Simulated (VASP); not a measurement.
Consider the following.

```xyz
8
Lattice="-2.8356 2.8356 5.7031 2.8356 -2.8356 5.7031 2.8356 2.8356 -5.7031" Properties=species:S:1:pos:R:3 pbc="T T T"
Sn     0.0000     0.0000     5.7031
Se     1.4751     1.4751     4.1596
Se     1.4751    -1.4751     7.2466
Se     1.3606     1.3606    -1.5435
Se    -1.4751     1.4751     7.2466
Cu     0.0000     2.8356     2.8515
Cu     2.8356     0.0000     2.8515
Zn     0.0000     0.0000     0.0000
```

Level of theory: PBE GGA with D3 dispersion (Becke-Johnson damping), VASP's PBE PAW potentials (set 64) (plane waves; VASP). Run with 400 eV cut-off, 7×7×7 Γ-centred mesh, first-order Methfessel-Paxton smearing of 0.10 eV, potentials Sn_d Se Cu Zn.

Question: What does the run give for the energy per atom (σ→0)?

Answer: 
```yaml
energy per atom (σ→0): -4.039 eV/atom
```

The absolute energy has meaning only against runs of the same code, potentials and settings.

The structure comes from a measured ZnCu2SnSe4 entry (I-42m) of the Crystallography Open Database, whose conditions weren't checked. It was relaxed first. The start is the result of an earlier pass.
